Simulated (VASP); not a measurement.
These are PBEsol GGA, VASP's PBE PAW potentials (set 64) (plane waves; VASP) values and carry that method's errors.

Input for VASP

**POSCAR**
```
SmPd
1.0
  1.9015600000  -5.3466100000   0.0000000000
  1.9015600000   5.3466100000   0.0000000000
  0.0000000000   0.0000000000   4.6100100000
Sm Pd
2 2
Direct
  0.1366700000   0.8633300000   0.7500000000
  0.8633300000   0.1366700000   0.2500000000
  0.4143300000   0.5856700000   0.7500000000
  0.5856700000   0.4143300000   0.2500000000
```

**KPOINTS**
```
Automatic mesh
0
Gamma
5 5 4
0 0 0
```

### INCAR
```
LCHARG  =  .FALSE.
NELM  =  100   # most electronic steps
ALGO  =  Normal   # blocked Davidson
LORBIT  =  11
LMAXMIX  =  6
GGA  =  PS
ISPIN  =  2   # spin-polarised
ISMEAR  =  -1   # Fermi-Dirac
LWAVE  =  .FALSE.
ISIF  =  2   # forces and stress, cell fixed
SIGMA  =  0.1
PREC  =  Accurate
LASPH  =  .TRUE.
ENCUT  =  300   # plane-wave cut-off (eV)
EDIFF  =  1E-6   # SCF stop (eV)
SYSTEM  =  SmPd
LREAL  =  .FALSE.   # projection in real space or not
```

POTCAR, in this order: Sm Pd (PBE.64 set). Program: vasp_std. The INCAR's line for the spin-polarised start is left out here.

The run wrote:

### OSZICAR
```
       N       E                     dE             d eps       ncg     rms          rms(c)
DAV:   1     0.370283088837E+03    0.37028E+03   -0.14451E+04  4588   0.212E+03
DAV:   2     0.545402027794E+02   -0.31574E+03   -0.27795E+03  4488   0.301E+02
DAV:   3    -0.194080351817E+02   -0.73948E+02   -0.69539E+02  4936   0.145E+02
DAV:   4    -0.302434855367E+02   -0.10835E+02   -0.10563E+02  7416   0.547E+01
DAV:   5    -0.311336796602E+02   -0.89019E+00   -0.83561E+00  6804   0.153E+01    0.529E+01
DAV:   6    -0.429032862722E+02   -0.11770E+02   -0.37564E+01  5884   0.688E+01    0.153E+02
DAV:   7    -0.396628546016E+02    0.32404E+01   -0.39905E+00  6792   0.307E+01    0.474E+01
DAV:   8    -0.422878361506E+02   -0.26250E+01   -0.41333E+01  5736   0.160E+02    0.804E+01
DAV:   9    -0.374829928086E+02    0.48048E+01   -0.15521E+01  6968   0.280E+01    0.367E+01
DAV:  10    -0.338763148017E+02    0.36067E+01   -0.13130E+01  6096   0.279E+01    0.356E+01
DAV:  11    -0.341572661949E+02   -0.28095E+00   -0.31093E+00  7216   0.795E+00    0.162E+01
DAV:  12    -0.341165426117E+02    0.40724E-01   -0.18118E-01  6292   0.379E+00    0.160E+01
DAV:  13    -0.341164153967E+02    0.12722E-03   -0.46468E-02  6836   0.142E+00    0.143E+01
DAV:  14    -0.341183723886E+02   -0.19570E-02   -0.11145E-02  7064   0.840E-01    0.130E+01
DAV:  15    -0.341179255875E+02    0.44680E-03   -0.64419E-03  6988   0.716E-01    0.122E+01
DAV:  16    -0.341161332355E+02    0.17924E-02   -0.24199E-03  6692   0.473E-01    0.117E+01
DAV:  17    -0.341137717093E+02    0.23615E-02   -0.21219E-03  7104   0.512E-01    0.108E+01
DAV:  18    -0.341134476438E+02    0.32407E-03   -0.15835E-03  6916   0.361E-01    0.103E+01
DAV:  19    -0.341134114446E+02    0.36199E-04   -0.14328E-03  6736   0.379E-01    0.884E+00
DAV:  20    -0.341134487247E+02   -0.37280E-04   -0.31222E-04  7144   0.890E-02    0.818E+00
DAV:  21    -0.341133870257E+02    0.61699E-04   -0.13427E-04  6932   0.109E-01    0.737E+00
DAV:  22    -0.341133790339E+02    0.79918E-05   -0.13479E-04  6836   0.115E-01    0.622E+00
DAV:  23    -0.341131982685E+02    0.18077E-03   -0.39436E-04  6868   0.235E-01    0.441E+00
DAV:  24    -0.341130883028E+02    0.10997E-03   -0.23150E-04  7020   0.150E-01    0.349E+00
DAV:  25    -0.341130488715E+02    0.39431E-04   -0.24435E-04  7184   0.160E-01    0.249E+00
DAV:  26    -0.341130455129E+02    0.33587E-05   -0.80450E-05  7164   0.728E-02    0.179E+00
DAV:  27    -0.341130429215E+02    0.25914E-05   -0.44234E-05  6572   0.519E-02    0.128E+00
DAV:  28    -0.341130496015E+02   -0.66800E-05   -0.36817E-05  6664   0.503E-02    0.458E-01
DAV:  29    -0.341130472118E+02    0.23897E-05   -0.16735E-05  5476   0.353E-02    0.229E-01
DAV:  30    -0.341130464676E+02    0.74416E-06   -0.55682E-06  4164   0.210E-02
   1 F= -.34113046E+02 E0= -.33805720E+02  d E =-.614652E+00  mag=    11.7372
```

### OUTCAR
```
------------------------ aborting loop because EDIFF is reached ----------------------------------------
  FORCE on cell =-STRESS in cart. coord.  units (eV):
  Direction    XX          YY          ZZ          XY          YZ          ZX
  --------------------------------------------------------------------------------------
  Total       -0.3288441     -0.2869378     -1.6408867      0.0000000      0.0000000      0.0000000
  in kB       -5.6205682     -4.9043105    -28.0458615      0.0000000      0.0000000      0.0000000
  external PRESSURE =     -12.8569134 kB  Pullay stress =       0.0000000 kB
  volume of cell :       93.74
      direct lattice vectors                 reciprocal lattice vectors
     1.901560000 -5.346610000  0.000000000     0.262942006 -0.093517201  0.000000000
     1.901560000  5.346610000  0.000000000     0.262942006  0.093517201  0.000000000
     0.000000000  0.000000000  4.610010000     0.000000000  0.000000000  0.216919269
 POSITION                                       TOTAL-FORCE (eV/Angst)
 -----------------------------------------------------------------------------------
      1.90156      3.88517      3.45751         0.000000     -0.044119     -0.000000
      1.90156     -3.88517      1.15250         0.000000      0.044119     -0.000000
      1.90156      0.91609      3.45751         0.000000     -0.190552      0.000000
      1.90156     -0.91609      1.15250         0.000000      0.190552      0.000000
 -----------------------------------------------------------------------------------
    total drift:                               -0.000000     -0.000000     -0.000000
  FREE ENERGIE OF THE ION-ELECTRON SYSTEM (eV)
  ---------------------------------------------------
  free  energy   TOTEN  =       -34.1130464676 eV

  energy  without entropy=      -33.4983941867  energy(sigma->0) =      -33.80572033

 total charge

# of ion       s       p       d       f       tot
--------------------------------------------------
    1        2.058   5.603   0.455   5.465  13.581
    2        2.058   5.603   0.455   5.465  13.581
    3        0.628   0.263   8.557   0.000   9.447
    4        0.628   0.263   8.557   0.000   9.447
--------------------------------------------------
tot          5.372  11.731  18.022  10.931  46.056

 magnetization (x)

# of ion       s       p       d       f       tot
--------------------------------------------------
    1       -0.004  -0.059   0.103   5.415   5.456
    2       -0.004  -0.059   0.103   5.415   5.456
    3       -0.003   0.060  -0.070   0.000  -0.013
    4       -0.003   0.060  -0.070   0.000  -0.013
--------------------------------------------------
tot         -0.015   0.003   0.066  10.831  10.885
```
(Selected blocks of OUTCAR.)

At this cut-off the stress carries a Pulay error, which pulls relaxed volumes low. The run starts ferromagnetic, with 5 μB on each Sm and none on Pd; no other magnetic order is compared. The Sm 4f electrons are in the valence, with no Hubbard U and no spin–orbit coupling. A plain GGA describes such localised shells poorly, so the moments, forces and energy are not a reliable picture of real SmPd. The smearing's entropy term is also large (0.61 eV per cell).

The structure comes from a computed database's SmPd entry (Cmcm); how it stands against other phases isn't given here. The cell was not relaxed at this level. The k-mesh is coarse (spacing up to 0.35 per Å, 2π included), so the numbers may not be converged in it. VASP warned that the highest band is occupied, so more bands are needed.
